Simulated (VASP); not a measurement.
# Ge13H7 in VASP: a series of runs

Runs on Ge13H7. Level: PBE. Tasks: single point.

Everything below comes from runs of VASP 6.6.1. Logs are shortened: lines on timing, memory, paths and dates and some standing lists are left out, and cuts for length are marked.

## Step 1: The cell of the first run

The cell holds a disordered packing, 20 atoms: a = 6.896 Å, b = 7.144 Å, c = 7.209 Å, α = 89.82°, β = 88.17°, γ = 85.76°.

## Step 2: Single point, PBE

Input file INCAR:

```
SYSTEM = Ge13H7
PREC = Accurate
ENCUT = 520
EDIFF = 1E-7
ISMEAR = -1
SIGMA = 0.1861
LREAL = Auto
LASPH = .True.
NELM = 80
ALGO = Normal
ISIF = 2
LWAVE = .False.
LCHARG = .True.
GGA = PE
LELF = .True.
LVHAR = .True.
NBANDS = 110
ISYM = 0
```

Input file KPOINTS:

```
Automatic mesh
0
Gamma
  1 1 1
  0.25 0.25 0.25
```

Input file POSCAR:

```
Ge13H7
1.0
    6.8906340000      0.2594100000      0.1123140000
    0.2594100000      7.1389950000      0.0092880000
    0.1123140000      0.0092880000      7.2079550000
H Ge
7 13
Direct
    0.2742600842      0.5334409511      0.8371994766
    0.4171611829      0.0604391451      1.1292488091
    0.8684511321      0.8875223641      0.9247816436
    0.6631180208      1.1628500447      0.0451011433
    0.4679253580      0.8767080597      0.7790727837
    0.5902837144      0.0727159249      0.5690005680
    0.7716607027      0.9765228765      0.9463355078
    0.0619755867      0.3238524500      0.9681192977
    0.4593266516      0.2165161844     -0.0182907379
    0.0903716467      0.2835122741      0.5376813169
    0.9326107952      0.4955569567      0.2999351436
    0.5455639318      0.7655388754      0.3432446800
    0.7662273761      0.8097155084      0.7230825249
    0.7197350390      0.5100923052      0.9659902069
    0.2145590868      0.8855934807      0.0914939977
    0.7289593499      0.2265721221      0.3868871625
    0.9458507805      0.9565112802      0.4156548756
    0.4574765546      0.3247051975      0.6666909153
    0.3626247085      0.4842459744      0.1962676643
    0.2874946389      0.7820495311      0.6542122767
```

Potentials or basis: VASP PAW PBE potentials, release 64 (H, Ge_d).

Run with:

```console
cat potpaw_PBE.64/H/POTCAR potpaw_PBE.64/Ge_d/POTCAR > POTCAR
mpirun -np 1 vasp_std > vasp.out
```

OUTCAR:

```text
SYSTEM = Ge13H7
   PREC = Accurate
   ENCUT = 520
   EDIFF = 1E-7
   ISMEAR = -1
   LREAL = Auto
   LASPH = .True.
   NELM = 80
   ISIF = 2
   GGA = PE
   ISYM = 0

 ion  position               nearest neighbor table
   1  0.274  0.533  0.837-
   2  0.417  0.060  0.129-   9 1.57
   3  0.868  0.888  0.925-  13 1.75
   4  0.663  0.163  0.045-   9 1.51
   5  0.468  0.877  0.779-  20 1.74
   6  0.590  0.073  0.569-
   7  0.772  0.977  0.946-
   8  0.062  0.324  0.968-  14 2.62  11 2.78   9 2.80
   9  0.459  0.217  0.982-   4 1.51   2 1.57  18 2.40  19 2.50   8 2.80  14 2.86
  10  0.090  0.284  0.538-  11 2.50  18 2.76  17 2.76  16 2.81
  11  0.933  0.496  0.300-  10 2.50  16 2.53   8 2.78  14 2.86
  12  0.546  0.766  0.343-  19 2.69  20 2.81
  13  0.766  0.810  0.723-   3 1.75  17 2.75  14 2.79
  14  0.720  0.510  0.966-   8 2.62  13 2.79  11 2.86   9 2.86
  15  0.215  0.886  0.091-
  16  0.729  0.227  0.387-  17 2.36  11 2.53  18 2.76  10 2.81
  17  0.946  0.957  0.416-  16 2.36  13 2.75  10 2.76
  18  0.457  0.325  0.667-   9 2.40  10 2.76  16 2.76
  19  0.363  0.484  0.196-   9 2.50  12 2.69
  20  0.287  0.782  0.654-   5 1.74  12 2.81

IMPORTANT INFORMATION: All symmetrisations will be switched off!
NOSYMM: (Re-)initialisation of all symmetry stuff for point group C_1.

----------------------------------------------------------------------------------------

                                     Primitive cell

  volume of cell :     354.0000

  direct lattice vectors                    reciprocal lattice vectors
     6.890634000  0.259410000  0.112314000     0.145360072 -0.005279018 -0.002258191
     0.259410000  7.138995000  0.009288000    -0.005279018  0.140267691 -0.000098488
     0.112314000  0.009288000  7.207955000    -0.002258191 -0.000098488  0.138770919

  length of vectors
     6.896429867  7.143712580  7.208835966     0.145473427  0.140367029  0.138789327

  position of ions in fractional coordinates (direct lattice)
     0.274260084  0.533440951  0.837199477
     0.417161183  0.060439145  0.129248809
     0.868451132  0.887522364  0.924781644
     0.663118021  0.162850045  0.045101143
     0.467925358  0.876708060  0.779072784
     0.590283714  0.072715925  0.569000568
[... 12 lines left out ...]
     0.362624709  0.484245974  0.196267664
     0.287494639  0.782049531  0.654212277

  ion indices of the primitive-cell ions
   primitive index   ion index
                 1           1
                 2           2
                 3           3
                 4           4
                 5           5
                 6           6
[... 12 lines left out ...]
                19          19
                20          20

----------------------------------------------------------------------------------------

 KPOINTS: Automatic mesh

Automatic generation of k-mesh.
 Grid dimensions read from file:
 generate k-points for:    1    1    1

 Generating k-lattice:

  Cartesian coordinates                     Fractional coordinates (reciprocal lattice)
     0.145360072 -0.005279018 -0.002258191     1.000000000  0.000000000  0.000000000
    -0.005279018  0.140267691 -0.000098488    -0.000000000  1.000000000  0.000000000
    -0.002258191 -0.000098488  0.138770919     0.000000000  0.000000000  1.000000000

  Length of vectors
     0.145473427  0.140367029  0.138789327

  Shift w.r.t. Gamma in fractional coordinates (k-lattice)
     0.250000000  0.250000000  0.250000000

 Subroutine IBZKPT returns following result:
 ===========================================

 Found      1 irreducible k-points:

 Following reciprocal coordinates:
            Coordinates               Weight
  0.250000  0.250000  0.250000      2.000000
   k-points           NKPTS =      1   k-points in BZ     NKDIM =      1   number of bands    NBANDS=    110
   number of dos      NEDOS =    301   number of ions     NIONS =     20
   total plane-waves  NPLWV = 157464
   dimension x,y,z NGX =    54 NGY =   54 NGZ =   54
   dimension x,y,z NGXF=   108 NGYF=  108 NGZF=  108
   ions per type =               7  13
   NGX,Y,Z   is equivalent  to a cutoff of  13.02, 12.57, 12.45 a.u.
   NGXF,Y,Z  is equivalent  to a cutoff of  26.03, 25.13, 24.91 a.u.
 SYSTEM =  Ge13H7
   PREC   = accura    normal or accurate (medium, high low for compatibility)
   ISTART =      0    job   : 0-new  1-cont  2-samecut
   ICHARG =      2    charge: 1-file 2-atom 10-const
   ISPIN  =      1    spin polarized calculation?
   LNONCOLLINEAR =      F non collinear calculations
   LSORBIT =      F    spin-orbit coupling
   LASPH  =      T    aspherical Exc in radial PAW
   ENCUT  =  520.0 eV  38.22 Ry    6.18 a.u.  12.82 13.28 13.40*2*pi/ulx,y,z
   NELM   =     80;   NELMIN=  2; NELMDL= -5     # of ELM steps
   EDIFF  = 0.1E-06   stopping-criterion for ELM
   LREAL  =      T    real-space projection
   EDIFFG = 0.1E-05   stopping-criterion for IOM
   NSW    =      0    number of steps for IOM
   IBRION =     -1    ionic relax: 0-MD 1-quasi-New 2-CG
   NFREE  =      0    steps in history (QN), initial steepest desc. (CG)
   ISIF   =      2    stress and relaxation
   ISYM   =      0    0-nonsym 1-usesym 2-fastsym
   POTIM  = 0.5000    time-step for ionic-motion
   TEBEG  =    0.0;   TEEND  =   0.0 temperature during run
   PSTRESS=    0.0 pullay stress
   NELECT =     189.0000    total number of electrons
   NUPDOWN=      -1.0000    fix difference up-down
   EMIN   =  10.00;   EMAX   =-10.00  energy-range for DOS
   EFERMI =   0.00;   METHOD = LEGACY
   ISMEAR =    -1;   SIGMA  =   0.19  broadening in eV -4-tet -1-fermi 0-gaus
   EFERMI_NEDOS =   21; number of points for ismear=-14 and -15
   IALGO  =     38    algorithm
   IMIX   =      4    mixing-type and parameters
     AMIX     =   0.40;   BMIX     =  1.00
     AMIX_MAG =   1.60;   BMIX_MAG =  1.00
  volume/ion in A,a.u.               =      17.70       119.45
  Fermi-wavevector in a.u.,A,eV,Ry     =   1.328091  2.509727 23.998288  1.763824
  Thomas-Fermi vector in A             =   2.457354
   LORBIT       =      0    0 simple, 1 ext, 2 COOP (PROOUT), +10 PAW based schemes
   GGA     = PE    functional components
   LHFCALC =     F    Hartree Fock is set to
   AEXX    =    0.0000 exact exchange contribution
   IVDW    =     0    specifies the selected vdW correction
   LEPSILON=     F    determine dielectric tensor
   LRPA    =     F    only Hartree local field effects (RPA)
 non-spin polarized calculation
  energy-cutoff  :      520.00
  volume of cell :      354.00
 maximum number of plane-waves:      9531
 NGX is ok and might be reduce to    54
   NGX = 25   NGY = 27   NGZ = 27

 number of electron     188.9999970 magnetization

 Free energy of the ion-electron system (eV)
  ---------------------------------------------------
  ext. energy  EPLUGINS =         0.00000000
  ---------------------------------------------------
  free energy    TOTEN  =       -71.38546958 eV

  energy without entropy =      -70.64707935  energy(sigma->0) =      -71.01627446

 E-fermi :   3.6398     XC(G=0):  -9.6405

 val. band max:        3.2491907321   @ k =   0.2500   0.2500   0.2500
 cond. band min:       3.6871119090   @ k =   0.2500   0.2500   0.2500
 fundamental gap:      0.4379211769
 Fermi energy:         3.6398059046

 k-point     1 :       0.2500    0.2500    0.2500
  band No.  band energies     occupation
      1     -21.5042      2.00000
      2     -21.4678      2.00000
      3     -21.4111      2.00000
      4     -21.3336      2.00000
      5     -21.3279      2.00000
      6     -21.2099      2.00000
[... 98 lines left out ...]
    105       6.5626      0.00000
    106       6.7080      0.00000
 [bands above 106 left out]

------------------------ aborting loop because EDIFF is reached ----------------------------------------

  FORCE on cell =-STRESS in cart. coord.  units (eV):
  Direction    XX          YY          ZZ          XY          YZ          ZX
  --------------------------------------------------------------------------------------
  -------------------------------------------------------------------------------------
  Total        0.5125069     -0.1681408     -3.5392579      1.7226728      1.4080667      3.8057977
  in kB        2.3195676     -0.7609925    -16.0184135      7.7966869      6.3728033     17.2247526
  external PRESSURE =      -4.8199461 kB  Pullay stress =       0.0000000 kB

 VOLUME and BASIS-vectors are now :
 -----------------------------------------------------------------------------
  energy-cutoff  :      520.00
  volume of cell :      354.00
      direct lattice vectors                 reciprocal lattice vectors
     6.890634000  0.259410000  0.112314000     0.145360072 -0.005279018 -0.002258191
     0.259410000  7.138995000  0.009288000    -0.005279018  0.140267691 -0.000098488
     0.112314000  0.009288000  7.207955000    -0.002258191 -0.000098488  0.138770919

 POSITION                                       TOTAL-FORCE (eV/Angst)
 -----------------------------------------------------------------------------------
      2.12224      3.88715      6.07025        -0.371512      0.069905     -0.456361
      2.90470      0.54089      0.97903        -1.118908     -1.438208      0.790914
      6.31828      6.56989      6.77157        -0.626408      1.306961      0.962453
      4.61661      1.33502      0.40108         1.692949     -0.475869      0.094500
      3.53923      6.38743      5.67622         0.055950     -0.064174      0.236571
      4.15020      0.67753      4.16830         0.379088      0.152155      0.194720
[... 12 lines left out ...]
      2.64638      3.55292      1.45991         0.041924      0.317713      0.012581
      2.25737      5.66370      4.75509         0.104952     -0.697558      0.738393
 -----------------------------------------------------------------------------------
    total drift:                               -0.001292     -0.000051      0.000588

  FREE ENERGIE OF THE ION-ELECTRON SYSTEM (eV)
  ---------------------------------------------------
  free  energy   TOTEN  =       -71.3854695839 eV

  energy  without entropy=      -70.6470793453  energy(sigma->0) =      -71.01627446
```

Wall time 54 s (1 thread of AMD EPYC 9R45 (Zen 5), shared host); peak memory 0.35 GiB.

Results:

* Free energy: -71.3855 eV
* Pressure: -0.5 GPa
* Largest force: 1.986 eV/Å
* Band gap on the k mesh: zero (an odd number of electrons rules out a gap without spin polarisation)

Forces on the atoms (eV/Å):
```
H   -0.372  0.070 -0.456
H   -1.119 -1.438  0.791
H   -0.626  1.307  0.962
H    1.693 -0.476  0.095
H    0.056 -0.064  0.237
H    0.379  0.152  0.195
H    0.914 -0.461  0.213
Ge   0.163  0.386 -0.301
Ge  -0.274  0.715  0.019
Ge   0.718 -0.272  1.014
Ge  -0.396  0.838 -0.379
Ge   0.199 -0.506 -0.652
Ge  -0.876 -0.562 -1.096
Ge  -0.210  0.123 -0.086
Ge   0.137  0.400  0.391
Ge  -1.578  0.785 -0.321
Ge   1.330 -1.250 -0.343
Ge  -0.286  0.635 -1.032
Ge   0.042  0.318  0.013
Ge   0.105 -0.698  0.738
```

Stress tensor (GPa, compression positive):
```
 0.23  0.78  1.72
 0.78 -0.08  0.64
 1.72  0.64 -1.60
```

Levels at points of the mesh, in eV from the Fermi level:
| k point | band 90 | band 91 | band 92 | band 93 | band 94 | band 95 | band 96 | band 97 | band 98 | band 99 |
| --- | --- | --- | --- | --- | --- | --- | --- | --- | --- | --- |
| (0.25, 0.25, 0.25) | -1.46 | -0.99 | -0.76 | -0.64 | -0.39 | 0.05 | 0.29 | 0.58 | 0.95 | 1.12 |

Caveat: the k points lie up to 0.91 Å⁻¹ apart, too coarse for converged energies and pressures of a metal; the atoms stand as in a frame of molecular dynamics.

## Step 3: Single point, PBE

Input file INCAR:

```
SYSTEM = Ge13H7
  PREC = Accurate
  ENCUT = 520
  EDIFF = 1E-6
  ISMEAR = -1
  SIGMA = 0.1861
  LREAL = Auto
  LASPH = .TRUE.
  NELM = 80
  ALGO = Normal
  ISIF = 2
  LWAVE = .FALSE.
  LCHARG = .FALSE.
  GGA = PE
  NBANDS = 110
  ISYM = 0
```

KPOINTS is that of step 2.

Input file POSCAR:

```
Ge13H7
1.0
    6.8906340000      0.2594100000      0.1123140000
    0.2594100000      7.1389950000      0.0092880000
    0.1123140000      0.0092880000      7.2079550000
H Ge
7 13
Direct
    0.1624994029      0.5239121164      0.8385067535
    0.2099899215      0.0241643587      1.3070928930
    0.7848432409      0.8417220339      1.1378578532
    0.6751519634      1.2494743110      0.0444628005
    0.3964161195      0.9357777997      0.7698816677
    0.2499089048      0.1727400487      0.6075351916
    0.6748304309      0.8831445487      1.1180793232
    0.0497222506      0.3328343162      0.9839612109
    0.4341559073      0.1571191505     -0.0246784434
    0.0631357174      0.2808511228      0.5686048858
    0.9264306354      0.4967835827      0.2990004438
    0.5533070651      0.7680268770      0.3353337301
    0.7966889253      0.8275512856      0.7096722141
    0.6930095489      0.5104744774      0.9974861162
    0.2306063908      0.8999715729      0.0945130398
    0.7041544572      0.2462688933      0.3881238508
    0.9425477640      0.9691360840      0.4107478965
    0.4855979226      0.3119132394      0.6808771010
    0.3613474239      0.4573164048      0.2058933596
    0.2776679687      0.8095366317      0.6439692012
```

Potentials or basis: VASP PAW PBE potentials, release 64 (H, Ge_d).

Run with:

```console
cat potpaw_PBE.64/H/POTCAR potpaw_PBE.64/Ge_d/POTCAR > POTCAR
mpirun -np 1 vasp_std > vasp.out
```

It took 47 s on 1 thread of AMD EPYC 9R45 (Zen 5), shared host; peak memory 0.35 GiB.

The run converged. Its results:

* Free energy: -71.1496 eV
* Pressure: 0.0 GPa
* Largest force: 2.881 eV/Å
* Band gap on the k mesh: zero (an odd number of electrons rules out a gap without spin polarisation)

Forces in eV/Å, atoms in the order of the input:
```
H   -0.080 -0.500  0.626
H    0.184 -0.125 -0.310
H    0.235  0.305 -0.286
H   -0.123  0.188 -0.160
H    0.426  0.281  0.616
H    2.719 -0.868  0.385
H    0.476  0.254 -0.522
Ge   0.987  0.464 -1.018
Ge   0.956 -0.114  0.856
Ge  -2.221  1.484  0.190
Ge  -0.084  0.396  0.087
Ge  -1.300 -0.909  0.942
Ge  -0.200  0.043 -0.176
Ge  -0.436 -0.656 -0.420
Ge  -0.317  0.143  1.240
Ge  -0.729  0.280 -0.881
Ge   0.592 -0.575 -0.522
Ge  -0.371  1.125 -0.146
Ge   0.010  0.180  0.202
Ge  -0.723 -1.398 -0.702
```

Stress tensor (GPa, compression positive):
```
 1.01 -0.47  0.22
-0.47  0.06  1.43
 0.22  1.43 -1.18
```

Levels at points of the mesh, in eV from the Fermi level:
| k point | band 91 | band 92 | band 93 | band 94 | band 95 | band 96 | band 97 | band 98 |
| --- | --- | --- | --- | --- | --- | --- | --- | --- |
| (0.25, 0.25, 0.25) | -1.08 | -0.87 | -0.54 | -0.29 | 0.06 | 0.24 | 0.48 | 0.63 |

Caveat: the k points lie up to 0.91 Å⁻¹ apart, too coarse for converged energies and pressures of a metal; the atoms stand as in a frame of molecular dynamics.

(Part 1 of 2 ends here.)
